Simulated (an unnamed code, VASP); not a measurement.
## Al (Al(100)) in two plane-wave programs

Wanted: the spread between two codes on one cell, functional and k mesh. The structure shown is the end of the unnamed-code relaxation below.

Main program and level: unnamed code; plane waves, with VASP 6.6.1 beside it; single point at PBE, single point at PBEsol and single point at RPBE.

## (1) The starting structure

The cell holds 7 atoms: 7 Al. Its edges and angles: a = 2.864 Å, b = 2.864 Å, c = 30.150 Å, α = 90.0°, β = 90.0°, γ = 90.0°. Vacuum lies along c.

## (2) the unnamed code: relaxation, PBE

The unnamed code runs on its default PAW (the set named soft_2) files.

This run makes the geometry at which the two programs are then compared.

input.yaml

```yaml
crystal:
  lattice:
    - [2.8637824638, 0.0, 0.0]
    - [0.0, 2.8637824638, 0.0]
    - [0.0, 0.0, 30.15]
  atoms:
    - { symbol: Al, position: [0.0, 0.0, 0.2985074627] }
    - { symbol: Al, position: [0.5, 0.5, 0.3656716418] }
    - { symbol: Al, position: [0.0, 0.0, 0.4328358209] }
    - { symbol: Al, position: [0.5, 0.5, 0.5] }
    - { symbol: Al, position: [0.0, 0.0, 0.5671641791] }
    - { symbol: Al, position: [0.5, 0.5, 0.6343283582] }
    - { symbol: Al, position: [0.0, 0.0, 0.7014925373] }
kpoints:
  mp_grid: { grid: [14, 14, 1] }
hamiltonian:
  xc: pbe
scf:
  occupations: { method: fermi_dirac, width: 0.1 }
  convergence: { dr2_threshold: 1.0e-09 }
efield:
  axis: 3
  dipole_correction: true
  ramp_position: 0.97
  ramp_width: 0.06
relax:
  f_tol: 0.01
  max_steps: 40
output:
  write_potential: true
  write_density: true
  volumetric_format: npy
```

Started as:

```console
> dft run input.yaml --threads 2 --pin off --max-ram 3072MiB --backend cpu --events-out ev --progress --plain --runs-dir out
```

Numbers of over 12 decimals in the logs are rounded to 6 here.

Log:

```text
Engine: dft, x86_64-unknown-linux-gnu
Pseudopotentials: kind: paw
Pseudopotential: Al, paw, valence charge 3, recommended cutoff 420 eV (normal), Al.paw
Functional definition: PBE
  parameter kappa = 0.804
  parameter beta = 0.066725
  exchange = pbe_x(kappa = kappa, mu = beta*pi^2/3)
  correlation = pbe_c(beta = beta)
Crystal: 7 atoms, lattice volume = 247.268 Å³
Basis set: ecut = 420 eV, 4833 PW (Γ), exchange–correlation on 40×40×432 points (8 copies of the dense FFT grid, shifted against one another)
Bands: 18, of which v1, the nominal top of the filled ones, is band 11 counted from 1 (10 counted from 0)
Symmetry: 8 space group operations
k-points: 36 of 196
Non-local potential: Al, projectors of the file, l = 0: 2, l = 1: 2, l = 2: 1
PAW form: soft (Blöchl's): semilocal exchange-correlation on the pseudo side does not see the compensation charge
PAW one-centre angular grid: Al, 110 points (default); XC on 64 Gauss nodes
Initial density: superposition of atomic densities (neutral atoms: chi_scale 0, normalization atom), corrected by the library's trained network
Initial wavefunctions: pseudopotential atomic-orbital guess
Functional: x = pbe(κ = 0.804, μ = 0.219515), c = pbe(β = 0.066725)
SCF iter   1: F=—  HF=-3761.584708 eV  |F-HF|=—  |Δ(HF+E_count)|=         —  Δρ=1.40e-3  dr2=1.46e-1  ethr=1.77e-3  p=0.000 e·Å  D=4.72e-14 V/Å  ΔV_dip=-0.00 eV  dr2_dipole=4.64e-8  V_vac-E_F(+/−)=4.08/4.08 eV  ⟨swp⟩=8.8  Hψ=4747  notcnv=0
efield: sawtooth ramp at fractional position 0.9700 (set: `efield.ramp_position`, or a place that a band, a saddle search or an elastic batch's reference lends), width 0.0600; the density the first Hamiltonian is built on has a dipole p = 0.000 e·Å; the dipole correction subtracts the counter field D = 4.72e-14 V/Å, which shifts the + side's vacuum level by -0.00 eV against the − side's; the planar-averaged density in the ramp window peaks in size at 9.8e-6 e/Å³
preconditioner: auto → LDOS  [metal: Δε(μ)=0.038 eV  Ē_g=6.662 eV  σ=0.100 eV  W_gap=0.10  n_scr=16 (ndim 8)  ℏωp=10.8 eV  f_vac=0.440  D(μ)=3.42/eV (n_scr^D=14)  β→1.0]
SCF iter   2: F=—  HF=-3761.579528 eV  |F-HF|=—  |Δ(HF+E_count)|=   5.18e-3  Δρ=4.42e-4  dr2=6.47e-4  ethr=6.94e-4  p=-0.000 e·Å  D=-1.27e-5 V/Å  ΔV_dip=0.00 eV  dr2_dipole=1.21e-8  V_vac-E_F(+/−)=4.26/4.26 eV  ⟨swp⟩=1.4  Hψ=987  notcnv=0  defer=6
SCF iter   3: F=—  HF=-3761.579719 eV  |F-HF|=—  |Δ(HF+E_count)|=   1.91e-4  Δρ=1.02e-4  dr2=1.92e-4  ethr=3.08e-6  p=-0.000 e·Å  D=-1.46e-7 V/Å  ΔV_dip=0.00 eV  dr2_dipole=1.78e-10  V_vac-E_F(+/−)=4.25/4.25 eV  ⟨swp⟩=2.5  Hψ=1200  notcnv=0  defer=6
SCF iter   4: F=—  HF=-3761.579712 eV  |F-HF|=—  |Δ(HF+E_count)|=   7.71e-6  Δρ=3.00e-5  dr2=2.74e-5  ethr=9.13e-7  p=-0.000 e·Å  D=-4.50e-8 V/Å  ΔV_dip=0.00 eV  dr2_dipole=7.42e-11  V_vac-E_F(+/−)=4.25/4.25 eV  ⟨swp⟩=1.5  Hψ=774  notcnv=0  defer=6
SCF iter   5: F=—  HF=-3761.580088 eV  |F-HF|=—  |Δ(HF+E_count)|=   3.77e-4  Δρ=6.23e-6  dr2=3.50e-7  ethr=1.30e-7  p=0.000 e·Å  D=1.63e-7 V/Å  ΔV_dip=-0.00 eV  dr2_dipole=3.45e-12  V_vac-E_F(+/−)=4.24/4.24 eV  ⟨swp⟩=1.7  Hψ=727  notcnv=0  defer=6
SCF iter   6: F=—  HF=-3761.580097 eV  |F-HF|=—  |Δ(HF+E_count)|=   8.76e-6  Δρ=1.76e-6  dr2=1.45e-8  ethr=1.67e-9  p=0.000 e·Å  D=5.32e-9 V/Å  ΔV_dip=-0.00 eV  dr2_dipole=2.04e-14  V_vac-E_F(+/−)=4.24/4.24 eV  ⟨swp⟩=2.5  Hψ=1170  notcnv=0  defer=6
SCF iter   7: F=-3761.580097 eV  HF=-3761.580097 eV  |F-HF|=1.59e-9  |Δ(HF+E_count)|=   2.75e-8  Δρ=3.07e-7  dr2=8.53e-10  ethr=4.76e-12  p=0.000 e·Å  D=7.95e-9 V/Å  ΔV_dip=-0.00 eV  dr2_dipole=1.12e-14  V_vac-E_F(+/−)=4.24/4.24 eV  ⟨swp⟩=9.4  Hψ=4110  notcnv=0
SCF 1 converged in 7 iterations: F = -3761.580097 eV  dr2 = 8.53e-10
  greatest PAW one-centre occupation: 0.477 electrons in one spin orbital (limit 2), on the Al atom at site 6 (counted from 0), in its partial waves of l = 0
relax step   1: F+E_penalty+E_count = -3761.58009726 eV  Δ(F+E_penalty+E_count) = +0.000e0 eV  max|allowed force component| = 9.173e-2 eV/Å  Δτ_max = 0.0000 Å  (7 SCF iters, accepted)
[...]
relax step   2: F+E_penalty+E_count = -3761.58314960 eV  Δ(F+E_penalty+E_count) = -3.052e-3 eV  max|allowed force component| = 3.048e-2 eV/Å  Δτ_max = 0.0383 Å  (8 SCF iters, accepted)
[...]
relax step   3: F+E_penalty+E_count = -3761.58343032 eV  Δ(F+E_penalty+E_count) = -2.807e-4 eV  max|allowed force component| = 8.403e-4 eV/Å  Δτ_max = 0.0084 Å  (7 SCF iters, accepted)
NSCF: frozen V_eff on 36 k-points
the search or the solves at the SCF's close seem to have found levels that the self-consistency loop had missed (the run counts 1). By its estimate they hold under 1e-12 electrons; where the run keeps them, the occupations were computed again with them
SCF converged after 7 iterations
Free energy (F): -3761.583430 eV
Harris-Foulkes:  -3761.583430 eV  (|F-HF|=5.13e-10)
Internal energy: -3761.475350 eV  (E = F + TS)
E sigma→0 (E₀):  -3761.529390 eV
Entropy (-TS):   -0.108080 eV (-15.440 meV/atom)
Fermi energy:    1.497882 eV
Dipole field:    D = -0.000000 V/Å  (p = -0.000000 e·Å, saw-weighted, corrected)
Work function:   Φ+ = 4.2427 eV   Φ− = 4.2427 eV
Levels:          The Fermi level and band energies are counted from a zero that moves with the ramp; work functions are not
--- Per-component energies (eV) ---
  E_band       = -57.043029
  E_kinetic    = 154.004209
  E_local      = -6830.927996  (includes V_loc(G=0)·N_el)
  E_nonlocal   = 72.874211
  E_hartree    = 3385.511447
  E_xc         = -275.057320
  E_vxc        = -198.557420  (∫ρ·V_xc dr)
  E_paw        = -3271.136999  (= ΣΔE_a)
  E_vpaw       = -25.458741  (= ΣTr[D̂ρ^β])
  E_aug_tail   = -0.000015  (compensation charges beyond the density's cutoff)
  E_efield     = 0.000000  (sawtooth field / dipole correction)
  E_vefield    = 0.000000  (∫n·V_field dr)
  E_ewald      = 3003.257113
  E_smearing   = -0.108080  (= −TS)
  E_closure    = -0.000000  (closes the sum)
  Σ components = -3761.583430   (vs F -3761.583430, Δ=0.00e0)
--- Forces (eV/Å), atoms counted from 1 ---
  atom   1  Al     0.00000000     0.00000000     0.00001354
  atom   2  Al    -0.00000000     0.00000000     0.00011534
  atom   3  Al     0.00000000     0.00000000    -0.00084028
  atom   4  Al     0.00000000     0.00000000     0.00000003
  atom   5  Al    -0.00000000     0.00000000     0.00084030
  atom   6  Al     0.00000000     0.00000000    -0.00011535
  atom   7  Al    -0.00000000     0.00000000    -0.00001353
  max |Σ_I F_I| component: 4.86e-8 eV/Å
--- Band table (eV; the first three rows and the last of 36) ---
  k-point 0: bands = [... 7 lower, -0.7532, 1.8392, 3.7152, 5.0424, 5.7698, 5.9737, 6.8351, 7.1608, ... 3 higher]
  k-point 1: bands = [... 7 lower, -0.6682, 1.9236, 3.7975, 5.1055, 5.1702, 5.6402, 5.8771, 6.0582, ... 3 higher]
  k-point 2: bands = [... 7 lower, -0.4133, 2.1559, 3.2035, 3.6102, 4.1316, 4.4087, 5.4149, 5.4593, ... 3 higher]
  k-point 35: bands = [... 7 lower, 0.0286, 0.4897, 0.5961, 0.9862, 0.9862, 1.1194, 1.6014, 2.2612, ... 3 higher]
--- Relaxed structure (3 steps of the walk, 3 accepted, 0 SCFs on fresh bases) ---
  F+E_penalty+E_count = -3761.58343032 eV   max|allowed force component| = 8.403e-4 eV/Å
  atoms:
    - { symbol: Al, position: [0, 0.0, 0.298731] }
    - { symbol: Al, position: [0.5, 0.5, 0.366505] }
    - { symbol: Al, position: [0, 0.0, 0.433825] }
    - { symbol: Al, position: [0.5, 0.5, 0.500000] }
    - { symbol: Al, position: [0, 0.0, 0.566175] }
    - { symbol: Al, position: [0.5, 0.5, 0.633495] }
    - { symbol: Al, position: [0, 0.0, 0.701269] }
```

It took 30 s on 2 threads of AMD EPYC 7R43 (Zen 3), shared host.

The column dr2 measures how far the density is from self-consistency, as an energy; F and HF (Harris–Foulkes) agree once it is small.

## (3) VASP: single point, PBE

The same cell, functional, mesh and smearing now go to VASP, with its own data sets and cutoff.

Lines of VASP's logs that name or quote its potential files are left out.

INCAR

```
SYSTEM = Al
PREC = Accurate
ENCUT = 400
EDIFF = 1E-06
NELM = 100
ISMEAR = -1
SIGMA = 0.1
LREAL = .FALSE.
ALGO = Normal
GGA = PE
NBANDS = 17
LORBIT = 11
LWAVE = .FALSE.
LCHARG = .FALSE.
KPAR = 2
ISIF = 0
LDIPOL = .TRUE.
IDIPOL = 3
DIPOL = 0.5 0.5 0.5
LVHAR = .TRUE.
```

POSCAR

```
Al
1.0
    2.8637824638      0.0000000000      0.0000000000
    0.0000000000      2.8637824638      0.0000000000
    0.0000000000      0.0000000000     30.1500000000
Al
7
Direct
    0.0000000000      0.0000000000      0.2987305853
    0.5000000000      0.5000000000      0.3665053818
    0.0000000000      0.0000000000      0.4338254499
    0.5000000000      0.5000000000      0.4999999988
    0.0000000000      0.0000000000      0.5661745497
    0.5000000000      0.5000000000      0.6334946190
    0.0000000000      0.0000000000      0.7012694154
```

KPOINTS

```
Automatic mesh
0
Gamma
14 14 1
0 0 0
```

The projector-augmented-wave data sets are Al (PBE family, release 64).

Started as:

```console
> mpirun -np 2 vasp_std
```

Log:

```text
[banner, memory and clock lines left out]
running    2 mpi-ranks, on    1 nodes
 distrk:  each k-point on    1 cores,    2 groups
 distr:  one band on    1 cores,    1 groups

 POSCAR found type information on POSCAR Al
 POSCAR found :  1 types and       7 ions
 LDA part: xc-table for (Slater+PW92), standard interpolation
 POSCAR, INCAR and KPOINTS ok, starting setup
 FFT: planning ... GRIDC
 FFT: planning ... GRID_SOFT
 FFT: planning ... GRID
 WAVECAR not read
 entering main loop
       N       E                     dE             d eps       ncg     rms          rms(c)
DAV:   1     0.491773301877E+02    0.49177E+02   -0.58487E+03  1224   0.714E+02
DAV:   2    -0.231437739943E+02   -0.72321E+02   -0.69570E+02  1697   0.129E+02
DAV:   3    -0.260198053719E+02   -0.28760E+01   -0.27881E+01  1703   0.269E+01
DAV:   4    -0.261265797134E+02   -0.10677E+00   -0.10640E+00  2156   0.595E+00
DAV:   5    -0.261286590189E+02   -0.20793E-02   -0.20665E-02  1927   0.705E-01    0.371E+00
DAV:   6    -0.263369913568E+02   -0.20833E+00   -0.15222E+01  1637   0.125E+01    0.305E+00
DAV:   7    -0.253822989094E+02    0.95469E+00   -0.79811E+00  1549   0.110E+01    0.170E+00
DAV:   8    -0.252978699516E+02    0.84429E-01   -0.56005E-01  1473   0.292E+00    0.466E-01
DAV:   9    -0.252901687899E+02    0.77012E-02   -0.41619E-02  1542   0.110E+00    0.289E-01
DAV:  10    -0.252886256858E+02    0.15431E-02   -0.43577E-03  1557   0.342E-01    0.203E-01
DAV:  11    -0.252863924515E+02    0.22332E-02   -0.14695E-03  1500   0.180E-01    0.637E-02
DAV:  12    -0.252858873405E+02    0.50511E-03   -0.43479E-04  1535   0.846E-02    0.386E-02
DAV:  13    -0.252860460998E+02   -0.15876E-03   -0.40021E-04  1360   0.717E-02    0.176E-02
DAV:  14    -0.252864371099E+02   -0.39101E-03   -0.21705E-04  1403   0.539E-02    0.139E-02
DAV:  15    -0.252867425489E+02   -0.30544E-03   -0.24570E-05  1381   0.288E-02    0.679E-03
DAV:  16    -0.252868112764E+02   -0.68727E-04   -0.42909E-06  1386   0.117E-02    0.460E-03
DAV:  17    -0.252868958885E+02   -0.84612E-04   -0.93965E-06  1186   0.957E-03    0.241E-03
DAV:  18    -0.252869104214E+02   -0.14533E-04   -0.79701E-07  1114   0.401E-03    0.189E-03
DAV:  19    -0.252869280926E+02   -0.17671E-04   -0.23952E-06  1175   0.390E-03    0.949E-04
DAV:  20    -0.252869368093E+02   -0.87167E-05   -0.29813E-07  1023   0.175E-03    0.364E-04
DAV:  21    -0.252869485271E+02   -0.11718E-04   -0.81632E-07  1095   0.186E-03    0.481E-04
DAV:  22    -0.252869513310E+02   -0.28038E-05   -0.95565E-08   940   0.913E-04    0.168E-04
DAV:  23    -0.252869519199E+02   -0.58890E-06   -0.17131E-08   888   0.532E-04
   1 F= -.25286952E+02 E0= -.25232967E+02  d E =-.107971E+00
```

OUTCAR, selected parts (step 3):

```text
ion  position               nearest neighbor table
   1  0.000  0.000  0.299-   2 2.88   2 2.88   2 2.88   2 2.88
   2  0.500  0.500  0.367-   3 2.87   3 2.87   3 2.87   3 2.87   1 2.88   1 2.88   1 2.88   1 2.88

  LATTYP: Found a simple tetragonal cell.
 ALAT       =     2.8637824638
 C/A-ratio  =    10.5280342977

 Subroutine GETGRP returns: Found 16 space group operations
 (whereof 16 operations were pure point group operations)

The static configuration has the point symmetry D_4h.

 Found     36 irreducible k-points:

   k-points           NKPTS =     36   k-points in BZ     NKDIM =     36   number of bands    NBANDS=     17

   dimension x,y,z NGX =    20 NGY =   20 NGZ =  200
   dimension x,y,z NGXF=    40 NGYF=   40 NGZF=  400

   ENCUT  =  400.0 eV  29.40 Ry    5.42 a.u.   4.67  4.67 49.17*2*pi/ulx,y,z

   NELECT =      21.0000    total number of electrons

 k-points in reciprocal lattice and weights: Automatic mesh
   0.00000000  0.00000000  0.00000000       0.005
   0.07142857  0.00000000  0.00000000       0.020
   0.14285714  0.00000000  0.00000000       0.020
   0.21428571  0.00000000  0.00000000       0.020
   0.28571429  0.00000000  0.00000000       0.020
   0.35714286  0.00000000  0.00000000       0.020
   0.42857143  0.00000000  0.00000000       0.020
   0.50000000  0.00000000  0.00000000       0.010
   0.07142857  0.07142857  0.00000000       0.020
[...]
0.50000000  0.42857143  0.00000000       0.020
   0.50000000  0.50000000  0.00000000       0.005

 dipolmoment           0.000000      0.000000      0.000000 electrons x Angstroem

 average (electrostatic) potential at core
       1 -79.1447       2 -79.1427       3 -79.1078       4 -79.0739       5 -79.1078
       6 -79.1427       7 -79.1447

 E-fermi :   1.5241

 k-point     1 :       0.0000    0.0000    0.0000
  band No.  band energies     occupation
    ...
      4      -6.9764      2.00000
      5      -5.5879      2.00000
      6      -3.9594      2.00000
      7      -2.0142      2.00000
      8      -0.7317      2.00000
      9       1.8675      0.06245
     10       3.7460      0.00000
     11       5.0771      0.00000
     12       5.8132      0.00000
     13       5.9989      0.00000
    ...

 k-point     2 :       0.0714    0.0000    0.0000
  band No.  band energies     occupation
    ...
      4      -6.8858      2.00000
      5      -5.4980      2.00000
      6      -3.8702      2.00000
      7      -1.9256      2.00000
      8      -0.6465      2.00000
      9       1.9520      0.02731
     10       3.8284      0.00000
     11       5.1402      0.00000
     12       5.2044      0.00000
     13       5.6765      0.00000
    ...

 k-point     3 :       0.1429    0.0000    0.0000
  band No.  band energies     occupation
    ...
      4      -6.6143      2.00000
      5      -5.2287      2.00000
      6      -3.6033      2.00000
      7      -1.6604      2.00000
      8      -0.3913      2.00000
      9       2.1846      0.00270
     10       3.2319      0.00000
     11       3.6414      0.00000
     12       4.1617      0.00000
     13       4.4414      0.00000
    ...

  energy-cutoff  :      400.00
  volume of cell :      247.27
      direct lattice vectors                 reciprocal lattice vectors
     2.863782464  0.000000000  0.000000000     0.349188534  0.000000000  0.000000000
     0.000000000  2.863782464  0.000000000     0.000000000  0.349188534  0.000000000
     0.000000000  0.000000000 30.150000000     0.000000000  0.000000000  0.033167496

 POSITION                                       TOTAL-FORCE (eV/Angst)
 -----------------------------------------------------------------------------------
      0.00000      0.00000      9.00673         0.000000      0.000000      0.000462
      1.43189      1.43189     11.05014         0.000000      0.000000      0.000976
      0.00000      0.00000     13.07984        -0.000000     -0.000000     -0.000241
      1.43189      1.43189     15.07500         0.000000      0.000000     -0.000000
      0.00000      0.00000     17.07016        -0.000000     -0.000000      0.000241
      1.43189      1.43189     19.09986         0.000000      0.000000     -0.000976
      0.00000      0.00000     21.14327         0.000000      0.000000     -0.000462
 -----------------------------------------------------------------------------------
    total drift:                                0.000000      0.000000      0.000000

  FREE ENERGIE OF THE ION-ELECTRON SYSTEM (eV)
  ---------------------------------------------------
  free  energy   TOTEN  =       -25.2869519199 eV

  energy  without entropy=      -25.1789812276  energy(sigma->0) =      -25.23296657

 vacuum level on the upper side and lower side of the slab         5.770         5.770

 total charge
# of ion       s       p       d       tot
------------------------------------------
    1        0.469   0.291   0.000   0.759
    2        0.428   0.336   0.000   0.765
    3        0.429   0.340   0.000   0.769
    4        0.429   0.343   0.000   0.771
    5        0.429   0.340   0.000   0.769
    6        0.428   0.336   0.000   0.765
    7        0.469   0.291   0.000   0.759
--------------------------------------------------
tot          3.080   2.276   0.000   5.356

[... 3 further parts left out ...]
```

## (4) Side by side

Known differences besides the PAW data sets themselves: the cutoff is 420 eV in the unnamed code and 400 eV in VASP; VASP leaves aspherical gradient terms in its spheres out (LASPH is not set), the unnamed code keeps them. Total energies have different zeros and are not compared.

Compared:

| quantity | unnamed code | VASP | difference |
| --- | --- | --- | --- |
| work function, lower of the two faces (eV) | 4.24 | 4.25 | 0.00 |
| work function, higher of the two faces (eV) | 4.24 | 4.25 | 0.00 |

(Part 1 of 2 ends here.)

[Lines on the potential files, build, host, timing and source positions are cut from VASP's logs without a mark.]

[Logs are printed without paths, hosts, clocks, repeated set-up lines and the standing remarks that a program may print on its own settings, such as how far it seeks lower states.]

[Hosts, paths, dates, database ids (printed as entryN), source tags and the programs' standing remarks are cut or masked in the printed files.]
